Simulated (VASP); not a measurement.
Here is a VASP 6.6.1 calculation.

Contents of INCAR:

```
ALGO     = Normal         # electronic algorithm
EDIFF    = 1E-7           # SCF threshold, eV
EDIFFG   = -0.02          # ionic threshold
ENCUT    = 600            # plane-wave cutoff, eV
GGA      = PE             # functional
IBRION   = 2              # ionic algorithm
ISIF     = 3              # what is computed and relaxed
ISMEAR   = 0              # smearing method
LASPH    = T              # aspherical terms in the spheres
LATTICE_CONSTRAINTS= .FALSE. .FALSE. .TRUE.
LCHARG   = F              # write CHGCAR
LREAL    = F              # projectors in reciprocal space
LWAVE    = F              # write WAVECAR
NELM     = 60             # most SCF steps
NSW      = 60             # ionic steps
PREC     = Accurate       # precision mode
SIGMA    = 0.05           # smearing width, eV
```

Contents of KPOINTS:

```
k-points
0
Gamma
  5 5 1
```

File POSCAR:

```
BaNaClO
1.0
    3.9488059502      0.0000000000      0.0000000000
    0.0000000000      3.9488059502      0.0000000000
    0.0000000000      0.0000000000     22.3378324651
Ba O Na Cl
4 4 4 4
Direct
    0.0000000000      0.0000000000      0.0000000000
    0.5000000000      0.5000000000      0.1248192009
    0.0000000000      0.0000000000      0.2496384017
    0.5000000000      0.5000000000      0.3744576026
    0.5000000000      0.5000000000      0.0000000000
    0.0000000000      0.0000000000      0.1248192009
    0.5000000000      0.5000000000      0.2496384017
    0.0000000000      0.0000000000      0.3744576026
    0.0000000000      0.0000000000      0.4992768034
    0.5000000000      0.5000000000      0.6244576026
    0.0000000000      0.0000000000      0.7496384017
    0.5000000000      0.5000000000      0.8748192009
    0.5000000000      0.5000000000      0.4992768034
    0.0000000000      0.0000000000      0.6244576026
    0.5000000000      0.5000000000      0.7496384017
    0.0000000000      0.0000000000      0.8748192009
```

Potentials or basis: VASP PAW PBE potentials, release 64 (Ba_sv, O, Na_pv, Cl).

Launch:

```sh
$ cat potpaw_PBE.64/Ba_sv/POTCAR potpaw_PBE.64/O/POTCAR potpaw_PBE.64/Na_pv/POTCAR potpaw_PBE.64/Cl/POTCAR > POTCAR
$ mpirun -np 1 vasp_std > vasp.out
```

Question: What does it give for the space group after relaxing (to 0.05 Å)?

Answer: P4/nmm (No. 129).

Question: Estimate the relaxed volume.

Answer: 22.58 Å³/atom.

The path:
```csv
step,energy change (eV),largest force (eV/Å),pressure (GPa),volume (Å³)
1,0.0000,1.7754,2.11,348.32
2,-0.4293,0.3965,0.29,358.71
3,-0.4384,0.4355,0.03,360.80
4,-0.4675,0.3374,0.05,360.57
5,-0.5062,0.2081,0.14,359.88
6,-0.5200,0.1218,0.22,359.29
7,-0.5267,0.1319,0.34,358.47
8,-0.5334,0.0907,0.33,358.96
9,-0.5365,0.0460,0.32,359.57
10,-0.5378,0.0417,0.25,360.34
11,-0.5382,0.0457,0.17,361.10
12,-0.5390,0.0395,0.19,361.10
13,-0.5403,0.0267,0.24,361.08
14,-0.5404,0.0336,0.25,361.08
15,-0.5409,0.0227,0.26,361.05
16,-0.5413,0.0248,0.28,361.00
17,-0.5416,0.0159,0.26,361.26
```

Run time: the PBE cell relaxation behind this (16 atoms in its input) needed 66 min (wall time) on one MPI rank of Intel Xeon Platinum 8259CL (Skylake/Cascade Lake). The host was shared with other jobs, which can slow a run.
